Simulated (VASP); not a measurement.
A convergence study with VASP on Li$_{2}$O (antifluorite): one setting is varied, all else stays as given below, so the limit is that of these other settings.

```yaml
crystal:
  lattice:
    - [0.00000, 2.31000, 2.31000]
    - [2.31000, 0.00000, 2.31000]
    - [2.31000, 2.31000, 0.00000]
  atoms:
    - { symbol: Li, position: [0.25000, 0.25000, 0.25000] }
    - { symbol: Li, position: [0.75000, 0.75000, 0.75000] }
    - { symbol: O, position: [0.00000, 0.00000, 0.00000] }
```

All values below come from PBE GGA, VASP's PBE PAW potentials (set 64) (plane waves; VASP 6.6.1). The tightest run used: 700 eV cut-off, 7×7×7 Γ-centred mesh, Gaussian smearing of 0.010 eV, potentials Li_sv O.

### Question
The settings run are ENCUT = 300; ENCUT = 400; ENCUT = 500; ENCUT = 600; ENCUT = 700. From which on does the highest Γ mode (without LO–TO splitting, so the LO branch, which lies higher, is left out) stay within 5 cm⁻¹ of the tightest run?

### Answer
From ENCUT = 500 on: it is off by 1.6 there and by no more than 5 in any finer run, while ENCUT = 400 is off by 18.9.
| setting | mean ε∞ | highest Γ mode (cm⁻¹) | plane waves | difference judged (cm⁻¹) |
|---|---|---|---|---|
| ENCUT = 300 | 2.81 | 523.7 | 301 | 3.5 |
| ENCUT = 400 | 2.89 | 546.1 | 459 | 18.9 |
| ENCUT = 500 | 2.92 | 525.6 | 637 | 1.6 |
| ENCUT = 600 | 2.92 | 527.0 | 869 | 0.2 |
| ENCUT = 700 | 2.92 | 527.2 | 1047 | 0.0 |

Left out are rungs that failed or repeat a setting and relaxations that didn't move; long series are thinned to 24 rows.

The compound is Li2O in the antifluorite structure. The cell was not relaxed at this level.
